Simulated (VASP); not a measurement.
Method: PBEsol GGA, VASP's PBE PAW potentials (set 64) (plane waves; VASP).

A VASP calculation is set up with these files.

INCAR:
```
ALGO  =  Normal
EDIFF  =  1E-7
ENCUT  =  400
GGA  =  PS
ICHARG  =  11
ISMEAR  =  0
LASPH  =  .TRUE.
LCHARG  =  .FALSE.
LMAXMIX  =  6
LORBIT  =  11
LREAL  =  .FALSE.
LWAVE  =  .FALSE.
NELM  =  100
PREC  =  Accurate
SIGMA  =  0.05
SYSTEM  =  HgTe
```

**KPOINTS**
```
k-points along high-symmetry lines
15
Line-mode
Reciprocal
  0.000000   0.000000   0.000000 ! GAMMA
 -0.500000  -0.500000   0.000000 ! X

 -0.500000  -0.500000   0.000000 ! X
 -0.375000  -0.375000   0.250000 ! U

 -0.375000   0.000000   0.375000 ! K
  0.000000   0.000000   0.000000 ! GAMMA

  0.000000   0.000000   0.000000 ! GAMMA
 -0.000000  -0.000000   0.500000 ! L

 -0.000000  -0.000000   0.500000 ! L
 -0.500000  -0.250000   0.250000 ! W

 -0.500000  -0.250000   0.250000 ! W
 -0.500000  -0.500000   0.000000 ! X
```

POSCAR:
```
HgTe
4.6070870
  0.0000000000   0.7071067186   0.7071067186
  0.7071067186   0.0000000000   0.7071067186
  0.7071067186   0.7071067186   0.0000000000
Hg Te
1 1
Direct
  0.0000000000   0.0000000000   0.0000000000
  0.2500000000   0.2500000000   0.2500000000
```

POTCAR, in this order: Hg Te (PBE.64 set). Program: vasp_std. Read from the step before: CHGCAR.

Output of the run:

File OUTCAR:
```
 ion  position               nearest neighbor table
   1  0.000  0.000  0.000-   2 2.82   2 2.82   2 2.82   2 2.82
   2  0.250  0.250  0.250-   1 2.82   1 2.82   1 2.82   1 2.82
  LATTYP: Found a face centered cubic cell.
 ALAT       =     6.5154043420
 Subroutine PRICEL returns:
 Original cell was already a primitive cell.
 Subroutine GETGRP returns: Found 24 space group operations
The static configuration has the point symmetry T_d .
The dynamic configuration has the point symmetry T_d .
 Subroutine INISYM returns: Found 24 space group operations
   k-points           NKPTS =     90   k-points in BZ     NKDIM =     90   number of bands    NBANDS=     13
   number of dos      NEDOS =    301   number of ions     NIONS =      2
   total plane-waves  NPLWV =  27000
   dimension x,y,z NGX =    30 NGY =   30 NGZ =   30
   dimension x,y,z NGXF=    60 NGYF=   60 NGZF=   60
   ions per type =               1   1
   PREC   = accura    normal or accurate (medium, high low for compatibility)
   ISTART =      0    job   : 0-new  1-cont  2-samecut
   ICHARG =     11    charge: 1-file 2-atom 10-const
   ISPIN  =      1    spin polarized calculation?
   LNONCOLLINEAR =      F non collinear calculations
   LSORBIT =      F    spin-orbit coupling
   INIWAV =      1    electr: 0-lowe 1-rand  2-diag
   ENCUT  =  400.0 eV  29.40 Ry    5.42 a.u.   7.51  7.51  7.51*2*pi/ulx,y,z
...
```

### OSZICAR
```
       N       E                     dE             d eps       ncg     rms          rms(c)
DAV:   1     0.926751069805E+02    0.92675E+02   -0.70849E+03  2340   0.959E+02
DAV:   2     0.106097579452E+00   -0.92569E+02   -0.88600E+02  2670   0.246E+02
DAV:   3    -0.337928170052E+01   -0.34854E+01   -0.34347E+01  2725   0.491E+01
DAV:   4    -0.341372738285E+01   -0.34446E-01   -0.34258E-01  3374   0.453E+00
DAV:   5    -0.341383932570E+01   -0.11194E-03   -0.11194E-03  2758   0.220E-01
DAV:   6    -0.341384142568E+01   -0.21000E-05   -0.21000E-05  3327   0.224E-02
DAV:   7    -0.341384144241E+01   -0.16728E-07   -0.16504E-07  2391   0.165E-03
   1 F= -.34138414E+01 E0= -.34122551E+01  d E =-.317268E-02
```

OUTCAR:
```
 val. band max:        2.7038252319   @ k =   0.0000   0.0000   0.0000

 cond. band min:       2.8121918020   @ k =   0.0000   0.0000   0.0357



 k-point     1 :       0.0000    0.0000    0.0000
  band No.  band energies     occupation
      1      -9.1513      2.00000
      2      -4.5042      2.00000
      3      -4.5042      2.00000
      4      -4.5042      2.00000
      5      -3.9968      2.00000
      6      -3.9968      2.00000
      7       1.8432      2.00000
      8       2.7038      1.47033
      9       2.7038      1.47033
     10       2.7038      1.47033
     11       6.9270      0.00000
     12       6.9270      0.00000
     13       6.9270      0.00000

 k-point     2 :      -0.0357   -0.0357    0.0000
  band No.  band energies     occupation
      1      -9.1430      2.00000
      2      -4.5035      2.00000
      3      -4.5008      2.00000
      4      -4.5008      2.00000
      5      -3.9981      2.00000
      6      -3.9961      2.00000
      7       1.6647      2.00000
      8       2.6622      1.92901
      9       2.6622      1.92901
     10       2.8810      0.00001
     11       6.8353      0.00000
     12       6.9807      0.00000
     13       6.9807      0.00000

 k-point     3 :      -0.0714   -0.0714    0.0000
  band No.  band energies     occupation
      1      -9.1182      2.00000
      2      -4.5012      2.00000
      3      -4.4908      2.00000
      4      -4.4908      2.00000
      5      -4.0020      2.00000
      6      -3.9939      2.00000
      7       1.3126      2.00000
      8       2.5443      2.00000
      9       2.5443      2.00000
     10       3.2266      0.00000
     11       6.6154      0.00000
     12       7.1351      0.00000
     13       7.1351      0.00000

 k-point     4 :      -0.1071   -0.1071    0.0000
  band No.  band energies     occupation
      1      -9.0780      2.00000
      2      -4.4966      2.00000
      3      -4.4744      2.00000
      4      -4.4744      2.00000
...
```

The density is held fixed in this step, so its total energy and stress have no physical meaning. Unless said otherwise, spin-orbit coupling is left out, though it shifts the bands of the heavy elements here.

The compound is HgTe in the zinc blende structure. It was relaxed first. The band edges printed in OUTCAR don't mean a gap: the threefold level at Γ is partly filled, so valence and conduction bands touch there, and the higher conduction band minimum comes only from the spacing of the k-points.
